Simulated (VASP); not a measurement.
# Lu2Se3 (P6/mmm) in VASP: a series of runs, part 2 of 2

VASP 6.6.1.

## Step 4: Relaxation of cell and atoms, PBE

This run uses another cell than the first one, of 34.97 Å³/atom.

File INCAR:

```
SYSTEM = Lu2Se3
ALGO = Normal ; EDIFF = 1E-6
EDIFFG = -0.04 ; ENCUT = 600
GGA = PE ; IBRION = 2
ISIF = 3 ; ISMEAR = 0
LASPH = .TRUE. ; LCHARG = .FALSE.
LREAL = .FALSE. ; LWAVE = .FALSE.
NELM = 100 ; NSW = 90
PREC = Accurate ; SIGMA = 0.1
```

File KPOINTS:

```
k-points
0
G
  3 3 4
  0 0 0
```

File POSCAR:

```
Lu2Se3
1.0
    7.3188754005      0.0000000000      0.0000000000
   -3.6594377002      6.3383320239      0.0000000000
    0.0000000000      0.0000000000      3.7692710647
Lu Se
2 3
Direct
    0.3333333333      0.6666666667      0.0000000000
    0.6666666667      0.3333333333      0.0000000000
    0.5000000000      0.0000000000      0.5000000000
    0.0000000000      0.5000000000      0.5000000000
    0.5000000000      0.5000000000      0.5000000000
```

Potentials or basis: VASP PAW PBE potentials, release 64 (Lu, Se).

Command:

```
cat potpaw_PBE.64/Lu/POTCAR potpaw_PBE.64/Se/POTCAR > POTCAR
mpirun -np 1 vasp_std > vasp.out
```

OUTCAR:

```text
SYSTEM = Lu2Se3
   EDIFF = 1E-6
   EDIFFG = -0.04
   ENCUT = 600
   GGA = PE
   IBRION = 2
   ISIF = 3
   ISMEAR = 0
   LASPH = .TRUE.
   LREAL = .FALSE.
   NELM = 100
   NSW = 90
   PREC = Accurate

 ion  position               nearest neighbor table
   1  0.333  0.667  0.000-   3 2.83   3 2.83   4 2.83   4 2.83   5 2.83   5 2.83
   2  0.667  0.333  0.000-   3 2.83   3 2.83   4 2.83   4 2.83   5 2.83   5 2.83
   3  0.500  0.000  0.500-   1 2.83   2 2.83   1 2.83   2 2.83
   4  0.000  0.500  0.500-   1 2.83   2 2.83   1 2.83   2 2.83
   5  0.500  0.500  0.500-   1 2.83   2 2.83   1 2.83   2 2.83

  LATTYP: Found a hexagonal cell.
 ALAT       =     7.3188754005
 C/A-ratio  =     0.5150068635

  Lattice vectors:

 A1 = (   7.3188754005,   0.0000000000,   0.0000000000)
 A2 = (  -3.6594377002,   6.3383320239,   0.0000000000)
 A3 = (   0.0000000000,   0.0000000000,   3.7692710647)

Analysis of symmetry for initial positions (statically):
=====================================================================
 Subroutine PRICEL returns:
 Original cell was already a primitive cell.

 Routine SETGRP: Setting up the symmetry group for a
 hexagonal supercell.

 Subroutine GETGRP returns: Found 24 space group operations
 (whereof 24 operations were pure point group operations)
 out of a pool of 24 trial point group operations.

The static configuration has the point symmetry D_6h.

Analysis of symmetry for dynamics (positions and initial velocities):
=====================================================================
 Subroutine PRICEL returns:
 Original cell was already a primitive cell.

 Routine SETGRP: Setting up the symmetry group for a
 hexagonal supercell.

 Subroutine GETGRP returns: Found 24 space group operations
 (whereof 24 operations were pure point group operations)
 out of a pool of 24 trial point group operations.

The dynamic configuration has the point symmetry D_6h.

 Subroutine INISYM returns: Found 24 space group operations
 (whereof 24 operations are pure point group operations),
 and found     1 'primitive' translations

----------------------------------------------------------------------------------------

                                     Primitive cell

  volume of cell :     174.8545

  direct lattice vectors                    reciprocal lattice vectors
     7.318875400  0.000000000  0.000000000     0.136633013  0.078885107  0.000000000
    -3.659437700  6.338332024  0.000000000     0.000000000  0.157770214  0.000000000
     0.000000000  0.000000000  3.769271065     0.000000000  0.000000000  0.265303286

  length of vectors
     7.318875400  7.318875400  3.769271065     0.157770214  0.157770214  0.265303286

  position of ions in fractional coordinates (direct lattice)
     0.333333333  0.666666667  0.000000000
     0.666666667  0.333333333  0.000000000
     0.500000000  0.000000000  0.500000000
     1.000000000  0.500000000  0.500000000
     0.500000000  0.500000000  0.500000000

  ion indices of the primitive-cell ions
   primitive index   ion index
                 1           1
                 2           2
                 3           3
                 4           4
                 5           5

----------------------------------------------------------------------------------------

 KPOINTS: k-points

Automatic generation of k-mesh.
 Grid dimensions read from file:
 generate k-points for:    3    3    4

 Generating k-lattice:

  Cartesian coordinates                     Fractional coordinates (reciprocal lattice)
     0.045544338  0.026295036  0.000000000     0.333333333 -0.000000000  0.000000000
     0.000000000  0.052590071  0.000000000     0.000000000  0.333333333  0.000000000
     0.000000000  0.000000000  0.066325822     0.000000000  0.000000000  0.250000000

  Length of vectors
     0.052590071  0.052590071  0.066325822

  Shift w.r.t. Gamma in fractional coordinates (k-lattice)
     0.000000000  0.000000000  0.000000000

 Subroutine IBZKPT returns following result:
 ===========================================

 Found      9 irreducible k-points:

 Following reciprocal coordinates:
            Coordinates               Weight
  0.000000  0.000000  0.000000      1.000000
  0.333333  0.000000  0.000000      6.000000
  0.333333  0.333333  0.000000      2.000000
  0.000000  0.000000  0.250000      2.000000
  0.333333  0.000000  0.250000     12.000000
  0.333333  0.333333  0.250000      4.000000
  0.000000  0.000000  0.500000      1.000000
  0.333333  0.000000  0.500000      6.000000
  0.333333  0.333333  0.500000      2.000000
   k-points           NKPTS =      9   k-points in BZ     NKDIM =      9   number of bands    NBANDS=     40
   number of dos      NEDOS =    301   number of ions     NIONS =      5
   total plane-waves  NPLWV = 108000
   dimension x,y,z NGX =    60 NGY =   60 NGZ =   30
   dimension x,y,z NGXF=   120 NGYF=  120 NGZF=   60
   ions per type =               2   3
   NGX,Y,Z   is equivalent  to a cutoff of  13.63, 13.63, 13.23 a.u.
   NGXF,Y,Z  is equivalent  to a cutoff of  27.26, 27.26, 26.46 a.u.
 SYSTEM =  Lu2Se3
   PREC   = accura    normal or accurate (medium, high low for compatibility)
   ISTART =      0    job   : 0-new  1-cont  2-samecut
   ICHARG =      2    charge: 1-file 2-atom 10-const
   ISPIN  =      1    spin polarized calculation?
   LNONCOLLINEAR =      F non collinear calculations
   LSORBIT =      F    spin-orbit coupling
   LASPH  =      T    aspherical Exc in radial PAW
   ENCUT  =  600.0 eV  44.10 Ry    6.64 a.u.  14.62 14.62  7.53*2*pi/ulx,y,z
   NELM   =    100;   NELMIN=  2; NELMDL= -5     # of ELM steps
   EDIFF  = 0.1E-05   stopping-criterion for ELM
   LREAL  =      F    real-space projection
   EDIFFG = -.4E-01   stopping-criterion for IOM
   NSW    =     90    number of steps for IOM
   IBRION =      2    ionic relax: 0-MD 1-quasi-New 2-CG
   NFREE  =      1    steps in history (QN), initial steepest desc. (CG)
   ISIF   =      3    stress and relaxation
   ISYM   =      2    0-nonsym 1-usesym 2-fastsym
   POTIM  = 0.5000    time-step for ionic-motion
   TEBEG  =    0.0;   TEEND  =   0.0 temperature during run
   PSTRESS=    0.0 pullay stress
   NELECT =      68.0000    total number of electrons
   NUPDOWN=      -1.0000    fix difference up-down
   EMIN   =  10.00;   EMAX   =-10.00  energy-range for DOS
   EFERMI =   0.00;   METHOD = LEGACY
   ISMEAR =     0;   SIGMA  =   0.10  broadening in eV -4-tet -1-fermi 0-gaus
   EFERMI_NEDOS =   21; number of points for ismear=-14 and -15
   IALGO  =     38    algorithm
   IMIX   =      4    mixing-type and parameters
     AMIX     =   0.40;   BMIX     =  1.00
     AMIX_MAG =   1.60;   BMIX_MAG =  1.00
  volume/ion in A,a.u.               =      34.97       236.00
  Fermi-wavevector in a.u.,A,eV,Ry     =   1.194957  2.258141 19.428057  1.427922
  Thomas-Fermi vector in A             =   2.330934
   LORBIT       =      0    0 simple, 1 ext, 2 COOP (PROOUT), +10 PAW based schemes
   GGA     = PE    functional components
   LHFCALC =     F    Hartree Fock is set to
   AEXX    =    0.0000 exact exchange contribution
   IVDW    =     0    specifies the selected vdW correction
   LEPSILON=     F    determine dielectric tensor
   LRPA    =     F    only Hartree local field effects (RPA)
 conjugate gradient relaxation of ions
 non-spin polarized calculation
 Gauss-broadening in eV      SIGMA  =   0.10
  energy-cutoff  :      600.00
  volume of cell :      174.85
 maximum number of plane-waves:      5901
 NGX is ok and might be reduce to    60
   NGX = 29   NGY = 29   NGZ = 15

--------------------------------------- Ionic step        1  -------------------------------------------

 number of electron      67.9999995 magnetization

 Free energy of the ion-electron system (eV)
  ---------------------------------------------------
  ext. energy  EPLUGINS =         0.00000000
  ---------------------------------------------------
  free energy    TOTEN  =       -27.46696505 eV

  energy without entropy =      -27.46381669  energy(sigma->0) =      -27.46539087

------------------------ aborting loop because EDIFF is reached ----------------------------------------

  FORCE on cell =-STRESS in cart. coord.  units (eV):
  Direction    XX          YY          ZZ          XY          YZ          ZX
  --------------------------------------------------------------------------------------
  -------------------------------------------------------------------------------------
  Total        0.2182788      0.2182788     -3.5273752      0.0000000      0.0000000      0.0000000
  in kB        2.0000708      2.0000708    -32.3210554      0.0000000      0.0000000      0.0000000
  external PRESSURE =      -9.4403046 kB  Pullay stress =       0.0000000 kB
[... 102 lines left out ...]
  energy  without entropy=      -27.5059511915  energy(sigma->0) =      -27.50741436

--------------------------------------- Ionic step        4  -------------------------------------------

 number of electron      67.9999984 magnetization

 Free energy of the ion-electron system (eV)
  ---------------------------------------------------
  ext. energy  EPLUGINS =         0.00000000
  ---------------------------------------------------
  free energy    TOTEN  =       -27.51207427 eV

  energy without entropy =      -27.50901845  energy(sigma->0) =      -27.51054636

 E-fermi :   0.9120     XC(G=0):  -7.9756

 val. band max:        0.8953200708   @ k =   0.0000   0.0000   0.0000
 cond. band min:       0.9285621397   @ k =   0.0000   0.0000   0.5000
 fundamental gap:      0.0332420688
 Fermi energy:         0.9119812116

 k-point     1 :       0.0000    0.0000    0.0000
  band No.  band energies     occupation
      1     -55.6733      2.00000
      2     -55.6726      2.00000
      3     -26.3988      2.00000
      4     -26.3988      2.00000
      5     -26.3638      2.00000
      6     -26.3638      2.00000
[... 408 lines left out ...]
  FREE ENERGIE OF THE ION-ELECTRON SYSTEM (eV)
  ---------------------------------------------------
  free  energy   TOTEN  =       -27.5120742684 eV

  energy  without entropy=      -27.5090184535  energy(sigma->0) =      -27.51054636

 reached required accuracy - stopping structural energy minimisation
```

Wall time 4.4 min (1 thread of AMD EPYC 9R45 (Zen 5), shared host); peak memory 0.34 GiB.

What came out:

* Free energy: -27.5121 eV
* Relaxed volume: 34.60 Å³/atom
* Relaxed cell: a = 7.370 Å, b = 7.370 Å, c = 3.678 Å, α = 90.00°, β = 90.00°, γ = 120.00°
* Space group after relaxing (to 0.1 Å): P6/mmm (No. 191)
* Energy gained by relaxing: 9.0 meV/atom
* Ionic steps: 4
* Pressure after relaxing: 0.0 GPa
* Band gap on the k mesh: zero (bands 34 and 35 overlap by 0.03 eV)

Step by step:
```tsv
step	energy change (eV)	largest force (eV/Å)	pressure (GPa)	volume (Å³)
1	0.0000	0.0000	-0.94	174.85
2	-0.0318	0.0000	1.04	169.62
3	-0.0419	0.0000	0.40	171.31
4	-0.0451	0.0000	-0.03	172.99
```

Final structure:
```xyz
5
Lattice="7.3695 0.0000 0.0000 -3.6848 6.3822 0.0000 0.0000 0.0000 3.6780" Properties=species:S:1:pos:R:3 pbc="T T T"
Lu    0.0000    4.2548    3.6780
Lu    3.6848    2.1274    0.0000
Se    3.6848    0.0000    1.8390
Se   -1.8424    3.1911    1.8390
Se    1.8424    3.1911    1.8390
```

Levels at points of the mesh, in eV from the Fermi level:
| k point | band 30 | band 31 | band 32 | band 33 | band 34 | band 35 | band 36 | band 37 | band 38 | band 39 |
| --- | --- | --- | --- | --- | --- | --- | --- | --- | --- | --- |
| (0.00, 0.00, 0.00) | -1.75 | -1.39 | -1.39 | -0.90 | -0.49 | -0.02 | 2.34 | 2.34 | 2.60 | 2.88 |
| (0.00, 0.00, 0.50) | -3.51 | -3.51 | -0.80 | -0.80 | 0.02 | 2.00 | 2.00 | 2.08 | 3.29 | 3.29 |

Caveat: the k points lie up to 0.43 Å⁻¹ apart in the final cell; semilocal functionals underestimate gaps, and a narrow one can read as zero; spin-orbit coupling is left out, which moves the levels of the heavy elements.

## Step 5: Overview

```csv
task,cell,k mesh,cutoff (eV),gap on the mesh (eV),pressure (GPa),relaxed volume (Å³/atom)
relaxation of cell and atoms,"relaxed from a = 7.361, b = 7.361, c = 3.678 Å, angles 90.0, 90.0, 120.0°, 5 atoms",3 × 3 × 6,600,none,-0.1,34.48
single point,"a = 7.361, b = 7.361, c = 3.678 Å, angles 90.0, 90.0, 120.0°, 5 atoms",3 × 3 × 4,520,none,0.1,-
relaxation of cell and atoms,"relaxed from a = 7.319, b = 7.319, c = 3.769 Å, angles 90.0, 90.0, 120.0°, 5 atoms",3 × 3 × 4,600,none,0.0,34.60
```

Alike in all rows: level PBE; potentials or basis VASP PAW PBE potentials, release 64 (Lu, Se); no spin polarisation; smearing gaussian 0.1 eV.

Caveats: some runs use coarse meshes; semilocal functionals underestimate gaps, and a narrow one can read as zero; spin-orbit coupling is left out, which moves the levels of the heavy elements.

Absolute energies hang on the potentials; compare differences alone.

The gap in the log of VASP goes by the Fermi energy; the results here count the filled bands.